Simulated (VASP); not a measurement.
All values below come from PBE GGA, VASP's PBE PAW potentials (set 64) (plane waves; VASP 6.6.1).

VASP ran on this input.

KPOINTS:
```
Automatic mesh
0
Gamma
15 15 15
0.5 0.5 0.5
```

### INCAR
```
SYSTEM = CoSi
PREC = Accurate
ENCUT = 300
EDIFF = 1E-6
NELM = 100
ALGO = Normal
LREAL = .FALSE.
LASPH = .TRUE.
ISMEAR = -1
SIGMA = 0.1
GGA = PE
LMAXMIX = 4
LWAVE = .FALSE.
LCHARG = .FALSE.
ISIF = 2
NEDOS = 601
LORBIT = 11
```

POSCAR:
```
CoSi
1
    4.3366590000     0.0000000000     0.0000000000
    0.0000000000     4.3366590000     0.0000000000
    0.0000000000     0.0000000000     4.3366590000
Co Si
4 4
Direct
  0.8541000000   0.6459000000   0.3541000000
  0.6459000000   0.3541000000   0.8541000000
  0.3541000000   0.8541000000   0.6459000000
  0.1459000000   0.1459000000   0.1459000000
  0.1565400000   0.3434600000   0.6565400000
  0.3434600000   0.6565400000   0.1565400000
  0.6565400000   0.1565400000   0.3434600000
  0.8434600000   0.8434600000   0.8434600000
```

POTCAR, in this order: Co Si (PBE.64 set). Program: vasp_std.

Question: What will the output report for the number of irreducible k-points (NKPTS), largest plane-wave count, number of space-group operations, FFT grid (NGX, NGY, NGZ)?

Answer: 
The number of irreducible k-points (NKPTS) comes out as 176. The largest plane-wave count comes out as 984. The number of space-group operations is 12 and the FFT grid (NGX, NGY, NGZ) is 24 × 24 × 24.

The structure is a computed database's CoSi entry with its cell scaled down, so the crystal is compressed (the run gives a pressure of about 16 GPa) and the lattice constant isn't the equilibrium one; how it stands against other phases isn't given here. The cell was not relaxed at this level. The run is one of a series of settings (NEDOS = 601, KPOINTS 15×15×15 Γ-centred mesh shifted by (0.5, 0.5, 0.5) against the base run), some of them coarse on purpose. The run is not spin-polarised, so no magnetic state was tried.
